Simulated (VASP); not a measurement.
OSZICAR of a VASP run on Al$_{7}$Si$_{6}$:

**OSZICAR**
```
...
DAV:   1    -0.225025654168E+03   -0.10739E-03   -0.24688E-01   936   0.111E+00    0.158E-01
DAV:   2    -0.225026905984E+03   -0.12518E-02   -0.13858E-02  1168   0.275E-01    0.901E-02
DAV:   3    -0.225030633011E+03   -0.37270E-02   -0.21251E-02  1368   0.210E-01    0.260E-01
DAV:   4    -0.225027911238E+03    0.27218E-02   -0.36400E-02  1392   0.277E-01    0.118E-01
DAV:   5    -0.225026945654E+03    0.96558E-03   -0.49594E-03  1328   0.162E-01    0.551E-02
DAV:   6    -0.225026849322E+03    0.96332E-04   -0.39230E-04  1128   0.588E-02    0.184E-02
DAV:   7    -0.225026855486E+03   -0.61643E-05   -0.94874E-05  1320   0.229E-02
  39 F= -.22502686E+03 E0= -.22502375E+03  d E =-.366222E-02
       N       E                     dE             d eps       ncg     rms          rms(c)
DAV:   1    -0.225028788892E+03   -0.19396E-02   -0.10955E-01   936   0.744E-01    0.106E-01
DAV:   2    -0.225029630759E+03   -0.84187E-03   -0.71106E-03  1168   0.193E-01    0.881E-02
DAV:   3    -0.225034589496E+03   -0.49587E-02   -0.36919E-02  1272   0.287E-01    0.269E-01
DAV:   4    -0.225029405299E+03    0.51842E-02   -0.21473E-02  1304   0.211E-01    0.449E-02
DAV:   5    -0.225029366547E+03    0.38752E-04   -0.38992E-04  1256   0.869E-02    0.382E-02
DAV:   6    -0.225029309603E+03    0.56944E-04   -0.22800E-04  1128   0.499E-02    0.162E-02
DAV:   7    -0.225029318108E+03   -0.85053E-05   -0.60445E-05  1152   0.177E-02
  40 F= -.22502932E+03 E0= -.22502652E+03  d E =-.246262E-02
       N       E                     dE             d eps       ncg     rms          rms(c)
DAV:   1    -0.225030402952E+03   -0.10933E-02   -0.14019E-01   936   0.842E-01    0.122E-01
DAV:   2    -0.225031821793E+03   -0.14188E-02   -0.10533E-02  1192   0.228E-01    0.124E-01
DAV:   3    -0.225035174695E+03   -0.33529E-02   -0.38527E-02  1280   0.295E-01    0.243E-01
DAV:   4    -0.225031204175E+03    0.39705E-02   -0.16160E-02  1368   0.183E-01    0.509E-02
DAV:   5    -0.225031140537E+03    0.63637E-04   -0.56934E-04  1256   0.996E-02    0.421E-02
DAV:   6    -0.225031062465E+03    0.78072E-04   -0.28820E-04  1131   0.567E-02    0.198E-02
DAV:   7    -0.225031073700E+03   -0.11235E-04   -0.79702E-05  1248   0.202E-02    0.140E-02
DAV:   8    -0.225031071148E+03    0.25519E-05   -0.13195E-05   648   0.839E-03
  41 F= -.22503107E+03 E0= -.22502856E+03  d E =-.421566E-02
       N       E                     dE             d eps       ncg     rms          rms(c)
DAV:   1    -0.225028179964E+03    0.28937E-02   -0.55907E-01   936   0.168E+00    0.242E-01
DAV:   2    -0.225033587813E+03   -0.54078E-02   -0.40848E-02  1192   0.452E-01    0.240E-01
DAV:   3    -0.225047733153E+03   -0.14145E-01   -0.16184E-01  1280   0.596E-01    0.476E-01
DAV:   4    -0.225031244200E+03    0.16489E-01   -0.66527E-02  1392   0.380E-01    0.988E-02
DAV:   5    -0.225031129108E+03    0.11509E-03   -0.22751E-03  1280   0.195E-01    0.838E-02
DAV:   6    -0.225030757749E+03    0.37136E-03   -0.10546E-03  1160   0.117E-01    0.372E-02
DAV:   7    -0.225030803084E+03   -0.45335E-04   -0.40194E-04  1320   0.440E-02    0.316E-02
DAV:   8    -0.225030788878E+03    0.14207E-04   -0.63114E-05  1048   0.184E-02    0.125E-02
DAV:   9    -0.225030790383E+03   -0.15049E-05   -0.13917E-05   648   0.813E-03
  42 F= -.22503079E+03 E0= -.22502890E+03  d E =-.393490E-02
       N       E                     dE             d eps       ncg     rms          rms(c)
DAV:   1    -0.225030795432E+03   -0.65546E-05   -0.16471E-01   936   0.914E-01    0.133E-01
DAV:   2    -0.225032203435E+03   -0.14080E-02   -0.11433E-02  1184   0.240E-01    0.116E-01
DAV:   3    -0.225038999727E+03   -0.67963E-02   -0.52066E-02  1280   0.348E-01    0.348E-01
DAV:   4    -0.225031757530E+03    0.72422E-02   -0.30825E-02  1344   0.242E-01    0.558E-02
DAV:   5    -0.225031629784E+03    0.12775E-03   -0.68754E-04  1264   0.112E-01    0.457E-02
DAV:   6    -0.225031557759E+03    0.72025E-04   -0.47469E-04  1136   0.595E-02    0.252E-02
DAV:   7    -0.225031558981E+03   -0.12215E-05   -0.98678E-05  1280   0.216E-02
  43 F= -.22503156E+03 E0= -.22502931E+03  d E =-.470349E-02
       N       E                     dE             d eps       ncg     rms          rms(c)
DAV:   1    -0.225033135398E+03   -0.15776E-02   -0.18040E-01   936   0.956E-01    0.138E-01
DAV:   2    -0.225038310988E+03   -0.51756E-02   -0.32075E-02  1136   0.321E-01    0.266E-01
DAV:   3    -0.225036443483E+03    0.18675E-02   -0.61029E-02  1304   0.379E-01    0.195E-01
DAV:   4    -0.225034872937E+03    0.15705E-02   -0.20970E-02  1352   0.274E-01    0.972E-02
DAV:   5    -0.225033960157E+03    0.91278E-03   -0.17478E-03  1288   0.140E-01    0.495E-02
DAV:   6    -0.225033957059E+03    0.30974E-05   -0.48020E-04  1240   0.484E-02    0.278E-02
DAV:   7    -0.225033957121E+03   -0.61489E-07   -0.52750E-05  1112   0.175E-02
  44 F= -.22503396E+03 E0= -.22503192E+03  d E =-.239814E-02
       N       E                     dE             d eps       ncg     rms          rms(c)
DAV:   1    -0.225033765205E+03    0.19185E-03   -0.25769E-01   936   0.114E+00    0.167E-01
DAV:   2    -0.225041821132E+03   -0.80559E-02   -0.49849E-02  1136   0.394E-01    0.330E-01
DAV:   3    -0.225038189529E+03    0.36316E-02   -0.88955E-02  1288   0.462E-01    0.224E-01
DAV:   4    -0.225036309047E+03    0.18805E-02   -0.28610E-02  1352   0.326E-01    0.119E-01
DAV:   5    -0.225034956022E+03    0.13530E-02   -0.25516E-03  1283   0.169E-01    0.605E-02
DAV:   6    -0.225034949032E+03    0.69902E-05   -0.75392E-04  1264   0.597E-02    0.344E-02
DAV:   7    -0.225034949623E+03   -0.59140E-06   -0.83945E-05  1176   0.217E-02
  45 F= -.22503495E+03 E0= -.22503317E+03  d E =-.339064E-02
       N       E                     dE             d eps       ncg     rms          rms(c)
DAV:   1    -0.225036402946E+03   -0.14539E-02   -0.17274E-01   944   0.926E-01    0.134E-01
DAV:   2    -0.225066847705E+03   -0.30445E-01   -0.18072E-01  1224   0.619E-01    0.617E-01
DAV:   3    -0.225037727816E+03    0.29120E-01   -0.17452E-01  1240   0.652E-01    0.104E-01
DAV:   4    -0.225037988374E+03   -0.26056E-03   -0.10197E-02  1296   0.269E-01    0.104E-01
DAV:   5    -0.225037092967E+03    0.89541E-03   -0.20926E-03  1120   0.141E-01    0.508E-02
DAV:   6    -0.225037098710E+03   -0.57428E-05   -0.40826E-04  1432   0.454E-02    0.433E-02
DAV:   7    -0.225037102005E+03   -0.32958E-05   -0.21009E-05   840   0.111E-02
  46 F= -.22503710E+03 E0= -.22503553E+03  d E =-.215238E-02
       N       E                     dE             d eps       ncg     rms          rms(c)
DAV:   1    -0.225036926525E+03    0.17218E-03   -0.26363E-01   944   0.114E+00    0.174E-01
DAV:   2    -0.225075876099E+03   -0.38950E-01   -0.23638E-01  1216   0.713E-01    0.692E-01
DAV:   3    -0.225039288303E+03    0.36588E-01   -0.23398E-01  1240   0.765E-01    0.142E-01
DAV:   4    -0.225039522373E+03   -0.23407E-03   -0.17888E-02  1296   0.346E-01    0.132E-01
DAV:   5    -0.225037977117E+03    0.15453E-02   -0.32562E-03  1112   0.181E-01    0.613E-02
DAV:   6    -0.225037982049E+03   -0.49319E-05   -0.69888E-04  1440   0.585E-02    0.485E-02
DAV:   7    -0.225037985434E+03   -0.33851E-05   -0.39255E-05   968   0.148E-02
  47 F= -.22503799E+03 E0= -.22503661E+03  d E =-.303581E-02
       N       E                     dE             d eps       ncg     rms          rms(c)
DAV:   1    -0.225038970078E+03   -0.98803E-03   -0.66540E-02   952   0.568E-01    0.977E-02
DAV:   2    -0.225041776718E+03   -0.28066E-02   -0.17300E-02  1152   0.224E-01    0.206E-01
DAV:   3    -0.225041003900E+03    0.77282E-03   -0.36851E-02  1264   0.291E-01    0.150E-01
DAV:   4    -0.225039900171E+03    0.11037E-02   -0.14717E-02  1336   0.238E-01    0.821E-02
DAV:   5    -0.225039229801E+03    0.67037E-03   -0.12478E-03  1248   0.105E-01    0.303E-02
DAV:   6    -0.225039233090E+03   -0.32891E-05   -0.22134E-04  1256   0.331E-02    0.193E-02
DAV:   7    -0.225039235969E+03   -0.28786E-05   -0.13947E-05   696   0.952E-03
  48 F= -.22503924E+03 E0= -.22503794E+03  d E =-.125054E-02
       N       E                     dE             d eps       ncg     rms          rms(c)
DAV:   1    -0.225039343986E+03   -0.11090E-03   -0.49653E-02   952   0.491E-01    0.794E-02
DAV:   2    -0.225040977760E+03   -0.16338E-02   -0.10259E-02  1120   0.181E-01    0.158E-01
DAV:   3    -0.225040910153E+03    0.67606E-04   -0.24043E-02  1256   0.234E-01    0.132E-01
DAV:   4    -0.225039994898E+03    0.91526E-03   -0.11067E-02  1360   0.200E-01    0.685E-02
DAV:   5    -0.225039548712E+03    0.44619E-03   -0.84100E-04  1248   0.854E-02    0.271E-02
DAV:   6    -0.225039549677E+03   -0.96555E-06   -0.15707E-04  1232   0.279E-02    0.168E-02
DAV:   7    -0.225039552059E+03   -0.23814E-05   -0.10714E-05   648   0.842E-03
  49 F= -.22503955E+03 E0= -.22503834E+03  d E =-.156662E-02
       N       E                     dE             d eps       ncg     rms          rms(c)
DAV:   1    -0.225039996650E+03   -0.44697E-03   -0.53617E-02   952   0.493E-01    0.777E-02
DAV:   2    -0.225048396452E+03   -0.83998E-02   -0.47844E-02  1256   0.325E-01    0.341E-01
DAV:   3    -0.225040538871E+03    0.78576E-02   -0.50577E-02  1256   0.345E-01    0.613E-02
DAV:   4    -0.225040620548E+03   -0.81677E-04   -0.41326E-03  1280   0.165E-01    0.669E-02
DAV:   5    -0.225040232766E+03    0.38778E-03   -0.91973E-04  1120   0.843E-02    0.281E-02
DAV:   6    -0.225040240513E+03   -0.77471E-05   -0.13631E-04  1328   0.260E-02    0.245E-02
DAV:   7    -0.225040243776E+03   -0.32627E-05   -0.66273E-06   648   0.700E-03
  50 F= -.22504024E+03 E0= -.22503908E+03  d E =-.691717E-03
```

Question: Which electronic solver shows in the log?

Answer: It is blocked Davidson (ALGO = Normal, or the opening steps of other solvers). The INCAR had ALGO = Normal.

Question: Can the final energy be trusted as converged?

Answer: The calculation finished and met its thresholds. It stopped with EDIFF = 1E-5, NELM = 100, NSW = 70 and EDIFFG = -0.03 after 50 ionic steps (PBE GGA, plane waves, VASP's PBE PAW potentials (set 64)).

The cell is a stack of two materials on one in-plane lattice.
